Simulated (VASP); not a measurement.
```xyz
4
Lattice="3.2757 0.0000 0.0000 -1.6379 2.8369 0.0000 0.0000 0.0000 7.1770" Properties=species:S:1:pos:R:3 pbc="T T T"
Mo     0.0000     0.0000     0.0000
Mo     0.0000     0.0000     3.5885
Se     0.0000     1.8912     1.7942
Se     1.6379     0.9456     5.3827
```

Level of theory: PBE GGA, VASP's PBE PAW potentials (set 64) (plane waves; VASP). Settings: 400 eV cut-off, 12×12×5 Γ-centred mesh, tetrahedra with Blöchl corrections, potentials Mo_sv Se.

**Question.** Tabulate the total density of states below the Fermi level (states/eV per cell) against energy (eV; zero at the valence-band maximum or, without a gap, the Fermi level).

**Answer.** 
(E (eV), DOS (states/eV)): (-9.94, 0.00); (-9.74, 0.00); (-9.45, 0.00); (-9.26, 0.00); (-9.06, 0.00); (-8.77, 0.00); (-8.57, 0.00); (-8.38, 0.02); (-8.08, 0.56); (-7.89, 0.90); (-7.69, 1.20); (-7.40, 1.80); (-7.20, 2.26); (-7.00, 2.95); (-6.71, 3.00); (-6.52, 2.03); (-6.32, 2.34); (-6.12, 3.59); (-5.83, 2.30); (-5.64, 3.32); (-5.44, 3.87); (-5.15, 2.94); (-4.95, 2.68); (-4.75, 2.54); (-4.46, 2.50); (-4.27, 2.31); (-4.07, 2.37); (-3.78, 2.17); (-3.58, 1.71); (-3.39, 0.99); (-3.09, 0.77); (-2.90, 1.26); (-2.70, 2.80); (-2.41, 3.81); (-2.21, 4.36); (-2.02, 3.40); (-1.72, 1.45); (-1.53, 1.26); (-1.33, 1.05); (-1.04, 2.12); (-0.84, 2.75); (-0.65, 3.34); (-0.35, 3.68); (-0.16, 3.80)
Within 2 eV below the Fermi level the largest weight inside VASP's projection spheres is Mo d.

The structure was generated: MoSe was put into the NiAs type type (P6_3/mmc), which need not be its known phase. It was relaxed first, which changed the volume by -33 %. The run held only 24 bands, and the highest is occupied at some k-points. States above the Fermi level are therefore missing from it, which is why the table stops there, and the values just below the Fermi level may be slightly off.
